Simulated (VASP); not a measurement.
# BiPt (Fm-3m) in VASP: settings compared

BiPt is run at these levels: PBE, revPBE, r2SCAN; tasks: single point.

Everything below comes from runs of VASP 6.6.1. Logs are shortened: lines on timing, memory, paths and dates and some standing lists are left out, and cuts for length are marked.

### Step 1. The cell of the first run

It takes space group Fm-3m (No. 225, cubic). The conventional cell has a = 5.752 Å, b = 5.752 Å, c = 5.752 Å, α = 90.00°, β = 90.00°, γ = 90.00°. Pt (site symmetry m-3m) has 6 Bi at 2.88 Å within 3.8 Å. Bi (site symmetry m-3m) has 6 Pt at 2.88 Å within 3.8 Å.

### Step 2. Single point, PBE (23.79 Å³/atom)

Input file INCAR:

```
SYSTEM = BiPt
PREC = Accurate
ENCUT = 500
EDIFF = 1E-6
ISMEAR = 0
SIGMA = 0.05
LREAL = .False.
LASPH = .True.
NELM = 120
ALGO = Normal
ISIF = 2
LWAVE = .False.
LCHARG = .False.
GGA = PE
NBANDS = 20
GGA_COMPAT = .False.
```

Input file KPOINTS:

```
Automatic mesh
0
Gamma
  6 6 6
  0 0 0
```

Input file POSCAR:

```
BiPt
1.0
    0.0000000000      2.8761241286      2.8761241286
    2.8761241286      0.0000000000      2.8761241286
    2.8761241286      2.8761241286      0.0000000000
Pt Bi
1 1
Direct
    0.5000000000      0.5000000000      0.5000000000
    0.0000000000      0.0000000000      0.0000000000
```

Potentials or basis: VASP PAW PBE potentials, release 64 (Pt, Bi_d).

Launch:

```
$ cat potpaw_PBE.64/Pt/POTCAR potpaw_PBE.64/Bi_d/POTCAR > POTCAR
$ mpirun -np 1 vasp_std > vasp.out
```

OUTCAR:

```text
SYSTEM = BiPt
   PREC = Accurate
   ENCUT = 500
   EDIFF = 1E-6
   ISMEAR = 0
   LREAL = .False.
   LASPH = .True.
   NELM = 120
   ISIF = 2
   GGA = PE

 ion  position               nearest neighbor table
   1  0.500  0.500  0.500-   2 2.88   2 2.88   2 2.88   2 2.88   2 2.88   2 2.88
   2  0.000  0.000  0.000-   1 2.88   1 2.88   1 2.88   1 2.88   1 2.88   1 2.88

  LATTYP: Found a face centered cubic cell.
 ALAT       =     5.7522482572

  Lattice vectors:

 A1 = (   0.0000000000,   2.8761241286,   2.8761241286)
 A2 = (   2.8761241286,   0.0000000000,   2.8761241286)
 A3 = (   2.8761241286,   2.8761241286,   0.0000000000)

Analysis of symmetry for initial positions (statically):
=====================================================================
 Subroutine PRICEL returns:
 Original cell was already a primitive cell.

 Routine SETGRP: Setting up the symmetry group for a
 face centered cubic supercell.

 Subroutine GETGRP returns: Found 48 space group operations
 (whereof 48 operations were pure point group operations)
 out of a pool of 48 trial point group operations.

The static configuration has the point symmetry O_h .

Analysis of symmetry for dynamics (positions and initial velocities):
=====================================================================
 Subroutine PRICEL returns:
 Original cell was already a primitive cell.

 Routine SETGRP: Setting up the symmetry group for a
 face centered cubic supercell.

 Subroutine GETGRP returns: Found 48 space group operations
 (whereof 48 operations were pure point group operations)
 out of a pool of 48 trial point group operations.

The dynamic configuration has the point symmetry O_h .

 Subroutine INISYM returns: Found 48 space group operations
 (whereof 48 operations are pure point group operations),
 and found     1 'primitive' translations

----------------------------------------------------------------------------------------

                                     Primitive cell

  volume of cell :      47.5831

  direct lattice vectors                    reciprocal lattice vectors
     0.000000000  2.876124129  2.876124129    -0.173845070  0.173845070  0.173845070
     2.876124129  0.000000000  2.876124129     0.173845070 -0.173845070  0.173845070
     2.876124129  2.876124129  0.000000000     0.173845070  0.173845070 -0.173845070

  length of vectors
     4.067453750  4.067453750  4.067453750     0.301108494  0.301108494  0.301108494

  position of ions in fractional coordinates (direct lattice)
     0.500000000  0.500000000  0.500000000
     0.000000000  0.000000000  0.000000000

  ion indices of the primitive-cell ions
   primitive index   ion index
                 1           1
                 2           2

----------------------------------------------------------------------------------------

 KPOINTS: Automatic mesh

Automatic generation of k-mesh.
 Grid dimensions read from file:
 generate k-points for:    6    6    6

 Generating k-lattice:

  Cartesian coordinates                     Fractional coordinates (reciprocal lattice)
    -0.028974178  0.028974178  0.028974178     0.166666667  0.000000000  0.000000000
     0.028974178 -0.028974178  0.028974178     0.000000000  0.166666667  0.000000000
     0.028974178  0.028974178 -0.028974178     0.000000000  0.000000000  0.166666667

  Length of vectors
     0.050184749  0.050184749  0.050184749

  Shift w.r.t. Gamma in fractional coordinates (k-lattice)
     0.000000000  0.000000000  0.000000000

 Subroutine IBZKPT returns following result:
 ===========================================

 Found     16 irreducible k-points:

 Following reciprocal coordinates:
            Coordinates               Weight
  0.000000  0.000000  0.000000      1.000000
  0.166667  0.000000  0.000000      8.000000
  0.333333  0.000000  0.000000      8.000000
  0.500000  0.000000  0.000000      4.000000
  0.166667  0.166667  0.000000      6.000000
  0.333333  0.166667  0.000000     24.000000
[... 8 lines left out ...]
 -0.333333  0.333333  0.166667     24.000000
 -0.333333  0.500000  0.166667     12.000000
   k-points           NKPTS =     16   k-points in BZ     NKDIM =     16   number of bands    NBANDS=     20
   number of dos      NEDOS =    301   number of ions     NIONS =      2
   total plane-waves  NPLWV =  27000
   dimension x,y,z NGX =    30 NGY =   30 NGZ =   30
   dimension x,y,z NGXF=    60 NGYF=   60 NGZF=   60
   ions per type =               1   1
   NGX,Y,Z   is equivalent  to a cutoff of  12.26, 12.26, 12.26 a.u.
   NGXF,Y,Z  is equivalent  to a cutoff of  24.52, 24.52, 24.52 a.u.
 SYSTEM =  BiPt
   PREC   = accura    normal or accurate (medium, high low for compatibility)
   ISTART =      0    job   : 0-new  1-cont  2-samecut
   ICHARG =      2    charge: 1-file 2-atom 10-const
   ISPIN  =      1    spin polarized calculation?
   LNONCOLLINEAR =      F non collinear calculations
   LSORBIT =      F    spin-orbit coupling
   LASPH  =      T    aspherical Exc in radial PAW
   ENCUT  =  500.0 eV  36.75 Ry    6.06 a.u.   7.42  7.42  7.42*2*pi/ulx,y,z
   NELM   =    120;   NELMIN=  2; NELMDL= -5     # of ELM steps
   EDIFF  = 0.1E-05   stopping-criterion for ELM
   LREAL  =      F    real-space projection
[... 7 lines left out ...]
   TEBEG  =    0.0;   TEEND  =   0.0 temperature during run
   PSTRESS=    0.0 pullay stress
   NELECT =      25.0000    total number of electrons
   NUPDOWN=      -1.0000    fix difference up-down
   EMIN   =  10.00;   EMAX   =-10.00  energy-range for DOS
   EFERMI =   0.00;   METHOD = LEGACY
   ISMEAR =     0;   SIGMA  =   0.05  broadening in eV -4-tet -1-fermi 0-gaus
   EFERMI_NEDOS =   21; number of points for ismear=-14 and -15
   IALGO  =     38    algorithm
   IMIX   =      4    mixing-type and parameters
     AMIX     =   0.40;   BMIX     =  1.00
     AMIX_MAG =   1.60;   BMIX_MAG =  1.00
  volume/ion in A,a.u.               =      23.79       160.55
  Fermi-wavevector in a.u.,A,eV,Ry     =   1.321003  2.496334 23.742840  1.745050
  Thomas-Fermi vector in A             =   2.450788
   LORBIT       =      0    0 simple, 1 ext, 2 COOP (PROOUT), +10 PAW based schemes
   GGA     = PE    functional components
   LHFCALC =     F    Hartree Fock is set to
   AEXX    =    0.0000 exact exchange contribution
   IVDW    =     0    specifies the selected vdW correction
   LEPSILON=     F    determine dielectric tensor
   LRPA    =     F    only Hartree local field effects (RPA)
 non-spin polarized calculation
 Gauss-broadening in eV      SIGMA  =   0.05
  energy-cutoff  :      500.00
  volume of cell :       47.58
 maximum number of plane-waves:      1243
 NGX is ok and might be reduce to    30
   NGX = 15   NGY = 15   NGZ = 15

 number of electron      24.9999992 magnetization

 Free energy of the ion-electron system (eV)
  ---------------------------------------------------
  ext. energy  EPLUGINS =         0.00000000
  ---------------------------------------------------
  free energy    TOTEN  =       -10.14520076 eV

  energy without entropy =      -10.14096200  energy(sigma->0) =      -10.14308138

 E-fermi :   8.2631     XC(G=0): -11.1245

 val. band max:        8.2387457454   @ k =   0.1667   0.1667   0.0000
 cond. band min:       8.2725792792   @ k =  -0.3333   0.3333   0.1667
 fundamental gap:      0.0338335338
 Fermi energy:         8.2630841554

 k-point     1 :       0.0000    0.0000    0.0000
  band No.  band energies     occupation
      1     -14.5658      2.00000
      2     -14.5658      2.00000
      3     -14.5334      2.00000
      4     -14.5334      2.00000
      5     -14.5334      2.00000
      6      -4.4018      2.00000
[... 12 lines left out ...]
     19      18.0484      0.00000
     20      19.0730      0.00000

 k-point     2 :       0.1667    0.0000    0.0000
  band No.  band energies     occupation
      1     -14.5608      2.00000
      2     -14.5608      2.00000
      3     -14.5307      2.00000
      4     -14.5266      2.00000
      5     -14.5266      2.00000
      6      -4.0671      2.00000
[... 12 lines left out ...]
     19      16.9048      0.00000
     20      19.6055      0.00000

 k-point     3 :       0.3333    0.0000    0.0000
  band No.  band energies     occupation
      1     -14.5532      2.00000
      2     -14.5532      2.00000
      3     -14.5256      2.00000
      4     -14.5108      2.00000
      5     -14.5108      2.00000
      6      -3.1963      2.00000
[... 12 lines left out ...]
     19      18.4104      0.00000
     20      20.7726      0.00000

 k-point     4 :       0.5000    0.0000    0.0000
  band No.  band energies     occupation
      1     -14.5502      2.00000
      2     -14.5502      2.00000
      3     -14.5230      2.00000
      4     -14.5020      2.00000
      5     -14.5020      2.00000
      6      -2.5485      2.00000
[... 12 lines left out ...]
     19      21.5010      0.00000
     20      22.3313      0.00000

 k-point     5 :       0.1667    0.1667    0.0000
  band No.  band energies     occupation
      1     -14.5609      2.00000
      2     -14.5594      2.00000
      3     -14.5376      2.00000
      4     -14.5214      2.00000
      5     -14.5214      2.00000
      6      -3.9728      2.00000
[... 12 lines left out ...]
     19      17.7574      0.00000
     20      20.2640      0.00000
[... 169 lines left out ...]
      6      -2.6728      2.00000
[... 12 lines left out ...]
     19      21.0617      0.00000
     20      21.1210      0.00000

 k-point    14 :       0.5000    0.3333    0.1667
  band No.  band energies     occupation
      1     -14.5626      2.00000
      2     -14.5464      2.00000
      3     -14.5314      2.00000
      4     -14.5051      2.00000
      5     -14.4996      2.00000
      6      -2.7921      2.00000
[... 12 lines left out ...]
     19      19.8886      0.00000
     20      21.5356      0.00000

 k-point    15 :      -0.3333    0.3333    0.1667
  band No.  band energies     occupation
      1     -14.5657      2.00000
      2     -14.5429      2.00000
      3     -14.5181      2.00000
      4     -14.5146      2.00000
      5     -14.4937      2.00000
      6      -2.4774      2.00000
[... 12 lines left out ...]
     19      20.0937      0.00000
     20      21.7489      0.00000

 k-point    16 :      -0.3333    0.5000    0.1667
  band No.  band energies     occupation
      1     -14.5731      2.00000
      2     -14.5427      2.00000
      3     -14.5342      2.00000
      4     -14.5032      2.00000
      5     -14.4882      2.00000
      6      -2.5111      2.00000
[... 12 lines left out ...]
     19      21.4812      0.00000
     20      21.5747      0.00000

------------------------ aborting loop because EDIFF is reached ----------------------------------------

  FORCE on cell =-STRESS in cart. coord.  units (eV):
  Direction    XX          YY          ZZ          XY          YZ          ZX
  --------------------------------------------------------------------------------------
  -------------------------------------------------------------------------------------
  Total        0.0261044      0.0261044      0.0261044      0.0000000      0.0000000      0.0000000
  in kB        0.8789648      0.8789648      0.8789648      0.0000000      0.0000000      0.0000000
  external PRESSURE =       0.8789648 kB  Pullay stress =       0.0000000 kB

 VOLUME and BASIS-vectors are now :
 -----------------------------------------------------------------------------
  energy-cutoff  :      500.00
  volume of cell :       47.58
      direct lattice vectors                 reciprocal lattice vectors
     0.000000000  2.876124129  2.876124129    -0.173845070  0.173845070  0.173845070
     2.876124129  0.000000000  2.876124129     0.173845070 -0.173845070  0.173845070
     2.876124129  2.876124129  0.000000000     0.173845070  0.173845070 -0.173845070

 POSITION                                       TOTAL-FORCE (eV/Angst)
 -----------------------------------------------------------------------------------
      2.87612      2.87612      2.87612         0.000000      0.000000     -0.000000
      0.00000      0.00000      0.00000         0.000000      0.000000      0.000000
 -----------------------------------------------------------------------------------
    total drift:                               -0.000000      0.000000      0.000000

  FREE ENERGIE OF THE ION-ELECTRON SYSTEM (eV)
  ---------------------------------------------------
  free  energy   TOTEN  =       -10.1452007630 eV

  energy  without entropy=      -10.1409619981  energy(sigma->0) =      -10.14308138
```

Run time: 11 s. Hardware: 1 thread of Intel Xeon (Emerald Rapids), shared host; peak memory 0.17 GiB.

Results:

```yaml
Free_energy: -10.1452 eV
Pressure: 0.1 GPa
Band_gap_on_the_k_mesh: zero (an odd number of electrons rules out a gap without spin polarisation)
```

Caveat: spin-orbit coupling is left out, which moves the levels of the heavy elements.

[end of part 1 of 2]

The gap in the log of VASP goes by the Fermi energy; the results here count the filled bands.